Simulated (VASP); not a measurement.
Method: PBE GGA, VASP's PBE PAW potentials (set 64) (plane waves; VASP).

Input for VASP

POSCAR:
```
FeS2
1
    4.4410874645     0.0000000000     0.0000000000
   -0.0000000000     5.4122504046     0.0000000000
    0.0000000000     0.0000000000     3.3861942804
Fe S
2 4
Direct
  0.5000000000   0.5000000000   0.5000000000
  0.0000000000   0.0000000000   0.0000000000
  0.2948811120   0.8759692680   0.5000000000
  0.7051188880   0.1240307320   0.5000000000
  0.7948811120   0.6240307320   1.0000000000
  0.2051188880   0.3759692680   0.0000000000
```

**KPOINTS**
```
Automatic mesh
0
Gamma
  5 4 6
```

### INCAR
```
ALGO  =  Normal
EDIFF  =  1E-6
EDIFFG  =  -0.02
ENCUT  =  480
GGA  =  PE
IBRION  =  2
ISIF  =  3
ISMEAR  =  0
LASPH  =  .TRUE.
LCHARG  =  .FALSE.
LMAXMIX  =  4
LREAL  =  .FALSE.
LWAVE  =  .FALSE.
NELM  =  100
NSW  =  60
PREC  =  Accurate
SIGMA  =  0.05
SYSTEM  =  FeS2
```

POTCAR, in this order: Fe S (PBE.64 set). Program: vasp_std.

The run wrote:

OSZICAR:
```
       N       E                     dE             d eps       ncg     rms          rms(c)
DAV:   1     0.336614716966E+03    0.33661E+03   -0.17414E+04  1728   0.163E+03
DAV:   2     0.828639722621E+01   -0.32833E+03   -0.32232E+03  1728   0.381E+02
DAV:   3    -0.373426996935E+02   -0.45629E+02   -0.44737E+02  2704   0.143E+02
DAV:   4    -0.394085608460E+02   -0.20659E+01   -0.20571E+01  2344   0.322E+01
DAV:   5    -0.394713302051E+02   -0.62769E-01   -0.62678E-01  2616   0.537E+00    0.277E+01
DAV:   6    -0.496016553718E+02   -0.10130E+02   -0.13777E+02  2672   0.145E+02    0.374E+01
DAV:   7    -0.356645915924E+02    0.13937E+02   -0.70765E+01  2720   0.146E+02    0.955E+00
DAV:   8    -0.363060837469E+02   -0.64149E+00   -0.81603E+00  1952   0.165E+01    0.561E+00
DAV:   9    -0.361148431353E+02    0.19124E+00   -0.69502E-01  2720   0.106E+01    0.180E+00
DAV:  10    -0.361061246001E+02    0.87185E-02   -0.16488E-01  2800   0.364E+00    0.602E-01
DAV:  11    -0.361043541653E+02    0.17704E-02   -0.13553E-02  2736   0.119E+00    0.265E-01
DAV:  12    -0.361040837300E+02    0.27044E-03   -0.13066E-03  2400   0.224E-01    0.122E-01
DAV:  13    -0.361040392674E+02    0.44463E-04   -0.23339E-04  2720   0.103E-01    0.425E-02
DAV:  14    -0.361040388977E+02    0.36975E-06   -0.22925E-05  2904   0.446E-02    0.195E-02
DAV:  15    -0.361040410235E+02   -0.21258E-05   -0.24494E-06  1528   0.192E-02    0.715E-03
DAV:  16    -0.361040410185E+02    0.49281E-08   -0.52647E-07  1312   0.913E-03
   1 F= -.36104041E+02 E0= -.36104041E+02  d E =-.361040E+02
       N       E                     dE             d eps       ncg     rms          rms(c)
DAV:   1    -0.361043695296E+02   -0.32851E-03   -0.20281E-02  1776   0.999E-01    0.135E-01
DAV:   2    -0.361043173841E+02    0.52145E-04   -0.18651E-03  2720   0.479E-01    0.858E-02
DAV:   3    -0.361042668336E+02    0.50551E-04   -0.11172E-03  2848   0.442E-01    0.871E-02
DAV:   4    -0.361041774579E+02    0.89376E-04   -0.35149E-04  2704   0.246E-01    0.208E-02
DAV:   5    -0.361041725661E+02    0.48918E-05   -0.28570E-05  2232   0.335E-02    0.687E-03
DAV:   6    -0.361041719065E+02    0.65964E-06   -0.20739E-06  1400   0.176E-02
   2 F= -.36104172E+02 E0= -.36104172E+02  d E =-.130888E-03
```

**OUTCAR**
```
------------------------ aborting loop because EDIFF is reached ----------------------------------------
  FORCE on cell =-STRESS in cart. coord.  units (eV):
  Direction    XX          YY          ZZ          XY          YZ          ZX
  --------------------------------------------------------------------------------------
  Total       -0.0569832      0.0193534     -0.0248352      0.0000000      0.0000000      0.0000000
  in kB       -1.1210675      0.3807522     -0.4885999      0.0000000      0.0000000      0.0000000
  external PRESSURE =      -0.4096384 kB  Pullay stress =       0.0000000 kB
  volume of cell :       81.44
      direct lattice vectors                 reciprocal lattice vectors
     4.439276356  0.000000000  0.000000000     0.225261939 -0.000000000  0.000000000
     0.000000000  5.410570935  0.000000000     0.000000000  0.184823379  0.000000000
     0.000000000  0.000000000  3.390552196     0.000000000  0.000000000  0.294937209
  FREE ENERGIE OF THE ION-ELECTRON SYSTEM (eV)
  ---------------------------------------------------
  free  energy   TOTEN  =       -36.1041719065 eV

  energy  without entropy=      -36.1041719065  energy(sigma->0) =      -36.10417191

 reached required accuracy - stopping structural energy minimisation
```
(Selected blocks of OUTCAR.)

**CONTCAR**
```
FeS2
   1.00000000000000
     4.4392763556999340    0.0000000000000000    0.0000000000000000
     0.0000000000000000    5.4105709351169269    0.0000000000000000
     0.0000000000000000    0.0000000000000000    3.3905521955384903
  Fe              S
     2     4
Direct
     0.5000000000000000    0.5000000000000000    0.5000000000000000
     0.0000000000000000    0.0000000000000000    0.0000000000000000
     0.2949200785598146    0.8758360443796739    0.5000000000000000
     0.7050799214401854    0.1241639556203261    0.5000000000000000
     0.7949200785598146    0.6241639556203261    0.0000000000000000
     0.2050799214401854    0.3758360443796739    1.0000000000000000
```

The structure comes from a computed database's FeS2 entry (Pnnm); how it stands against other phases isn't given here. This run relaxes it. Symmetry was kept, so distortions that lower it aren't found. The start is the result of an earlier pass. The run is not spin-polarised, so no magnetic state was tried.
